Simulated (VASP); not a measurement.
A VASP calculation is set up with these files.

File POSCAR:
```
BAs
1
    0.0000000000     2.5045462100     2.4082175096
    2.5045462100     0.0000000000     2.4082175096
    2.5045462100     2.5045462100     0.0000000000
B As
1 1
Direct
  0.0000000000   0.0000000000   0.0000000000
  0.2500000000   0.2500000000   0.2500000000
```

**INCAR**
```
LWAVE=.FALSE.
LREAL=.FALSE.   ! projection in real space or not
NELM=100   ! most electronic steps
GGA=PE
LMAXMIX=4   ! l cut-off of mixed one-centre charges
ISMEAR=0   ! Gaussian
EDIFF=1E-7   ! SCF stop (eV)
ISIF=2
LASPH=.TRUE.   ! aspherical one-centre terms
ENCUT=600   ! plane-wave cut-off (eV)
ALGO=Normal   ! blocked Davidson
LCHARG=.FALSE.
SIGMA=0.05
PREC=Accurate
SYSTEM=BAs
```

### KPOINTS
```
Automatic mesh
0
Gamma
10 10 10
0 0 0
```

POTCAR, in this order: B As (PBE.64 set). Program: vasp_std.

Translate this PBE calculation to Quantum ESPRESSO's pw.x.

One equivalent input (not run):
```
&CONTROL
  calculation = 'scf'
  pseudo_dir = './pseudo'
  outdir = './out'
  tprnfor = .true.
  tstress = .true.
/
&SYSTEM
  ibrav = 0
  nat = 2
  ntyp = 2
  ecutwfc = 84
  occupations = 'smearing'
  smearing = 'gaussian'
  degauss = 0.003675
  input_dft = 'pbe'
/
&ELECTRONS
  conv_thr = 7.3e-09
  electron_maxstep = 100
/
ATOMIC_SPECIES
  B 10.810 B.upf
  As 74.922 As.upf
CELL_PARAMETERS angstrom
     0.0000000    2.5045462    2.4082175
     2.5045462    0.0000000    2.4082175
     2.5045462    2.5045462    0.0000000
ATOMIC_POSITIONS crystal
  B    0.0000000  0.0000000  0.0000000
  As   0.2500000  0.2500000  0.2500000
K_POINTS automatic
  10 10 10 0 0 0
```
The two are equivalent in intent, not identical: the potentials are each code's own (VASP's PAW set, PseudoDojo norm-conserving files in pw.x), so ENCUT and ecutwfc are chosen apart and not converted; conv_thr bounds pw.x's estimated SCF error, while EDIFF bounds the energy change between steps.

The compound is BAs in the zinc blende structure. This cell was strained or had an atom moved on purpose.
